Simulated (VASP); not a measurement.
Calculation: PBE GGA, VASP's PBE PAW potentials (set 64) (plane waves; VASP).

VASP input:

POSCAR:
```
KBr
1.0
  0.0000000000   3.1228836476   3.1228836476
  3.1228836476   0.0000000000   3.1228836476
  3.1228836476   3.1228836476   0.0000000000
K Br
1 1
direct
  0.0000000000   0.0000000000   0.0000000000
  0.5000000000   0.5000000000   0.5000000000
```

### KPOINTS
```
kpoints
0
Gamma
 7 7 7
```

### INCAR
```
IBRION=2   # conjugate gradients
LCHARG=.FALSE.
LWAVE=.FALSE.
NSW=40   # most ionic steps
ISIF=3   # ions, shape and volume
SYSTEM=KBr
LMAXMIX=4
GGA=PE   # PBE
ALGO=Normal
LASPH=.TRUE.   # aspherical one-centre terms
ENCUT=500   # plane-wave cut-off (eV)
SIGMA=0.05   # width (eV)
EDIFFG=-0.02   # ionic stop
PREC=Accurate
PSTRESS=50   # kbar
ISMEAR=0   # Gaussian
EDIFF=1E-6
LREAL=.FALSE.
NELM=100   # most electronic steps
```

POTCAR, in this order: K_sv Br (PBE.64 set). Program: vasp_std.

The run wrote:

File OSZICAR:
```
       N       E                     dE             d eps       ncg     rms          rms(c)
DAV:   1     0.102386238084E+03    0.10239E+03   -0.71974E+03   480   0.117E+03
DAV:   2    -0.615985426379E+00   -0.10300E+03   -0.97446E+02   584   0.272E+02
DAV:   3    -0.599282921323E+01   -0.53768E+01   -0.53519E+01   624   0.594E+01
DAV:   4    -0.618747934707E+01   -0.19465E+00   -0.19448E+00   796   0.987E+00
DAV:   5    -0.618870842114E+01   -0.12291E-02   -0.12290E-02   628   0.928E-01    0.436E+00
DAV:   6    -0.604174339928E+01    0.14697E+00   -0.24557E-01   576   0.283E+00    0.314E+00
DAV:   7    -0.603377238131E+01    0.79710E-02   -0.13744E-01   596   0.231E+00    0.125E+00
DAV:   8    -0.604040011638E+01   -0.66277E-02   -0.15384E-02   624   0.108E+00    0.143E-01
DAV:   9    -0.604073237577E+01   -0.33226E-03   -0.36776E-04   600   0.148E-01    0.846E-02
DAV:  10    -0.604116290971E+01   -0.43053E-03   -0.52350E-04   548   0.165E-01    0.271E-02
DAV:  11    -0.604116804891E+01   -0.51392E-05   -0.15543E-05   632   0.324E-02    0.535E-03
DAV:  12    -0.604116930951E+01   -0.12606E-05   -0.31464E-06   568   0.151E-02    0.351E-03
DAV:  13    -0.604116945510E+01   -0.14559E-06   -0.13471E-07   444   0.293E-03
   1 F= -.41402801E+01 E0= -.41402801E+01  d E =-.414028E+01
       N       E                     dE             d eps       ncg     rms          rms(c)
DAV:   1    -0.603635466459E+01    0.48146E-02   -0.20081E-02   572   0.143E+00    0.178E-01
DAV:   2    -0.603567162490E+01    0.68304E-03   -0.15727E-03   620   0.380E-01    0.770E-02
DAV:   3    -0.603548275308E+01    0.18887E-03   -0.62313E-04   824   0.211E-01    0.580E-02
DAV:   4    -0.603549261444E+01   -0.98614E-05   -0.15014E-05   736   0.306E-02    0.232E-02
DAV:   5    -0.603549754140E+01   -0.49270E-05   -0.17365E-05   816   0.239E-02    0.419E-03
DAV:   6    -0.603549778758E+01   -0.24618E-06   -0.28766E-07   376   0.597E-03
   2 F= -.41403522E+01 E0= -.41403522E+01  d E =-.720266E-04
```

OUTCAR:
```
------------------------ aborting loop because EDIFF is reached ----------------------------------------
  FORCE on cell =-STRESS in cart. coord.  units (eV):
  Direction    XX          YY          ZZ          XY          YZ          ZX
  --------------------------------------------------------------------------------------
  Total        1.8928517      1.8928517      1.8928517      0.0000000      0.0000000      0.0000000
  in kB       49.9394792     49.9394792     49.9394792      0.0000000      0.0000000      0.0000000
  external PRESSURE =      -0.0605208 kB  Pullay stress =      50.0000000 kB
  volume of cell :       60.73
      direct lattice vectors                 reciprocal lattice vectors
    -0.000000000  3.119735124  3.119735124    -0.160270017  0.160270017  0.160270017
     3.119735124 -0.000000000  3.119735124     0.160270017 -0.160270017  0.160270017
     3.119735124  3.119735124  0.000000000     0.160270017  0.160270017 -0.160270017
  FREE ENERGIE OF THE ION-ELECTRON SYSTEM (eV)
  ---------------------------------------------------
  free  energy   TOTEN  =        -6.0354977876 eV

  energy  without entropy=       -6.0354977876  energy(sigma->0) =       -6.03549779
  enthalpy is  TOTEN    =        -4.1403521716 eV   P V=        1.8951456160

 reached required accuracy - stopping structural energy minimisation
```
(Selected blocks of OUTCAR.)

File CONTCAR:
```
KBr
   1.00000000000000
    -0.0000000000000000    3.1197351239805897    3.1197351239805897
     3.1197351239805897   -0.0000000000000000    3.1197351239805897
     3.1197351239805897    3.1197351239805897    0.0000000000000000
  K               Br
     1     1
Direct
     0.0000000000000000    1.0000000000000000    0.0000000000000000
     0.5000000000000000    0.5000000000000000    0.5000000000000000
```

The compound is KBr in the rock salt structure. This run relaxes it under an external pressure of 5 GPa, where real KBr has already gone over to the CsCl structure, so the rock salt phase here is a metastable one. Symmetry was kept, so distortions that lower it aren't found.
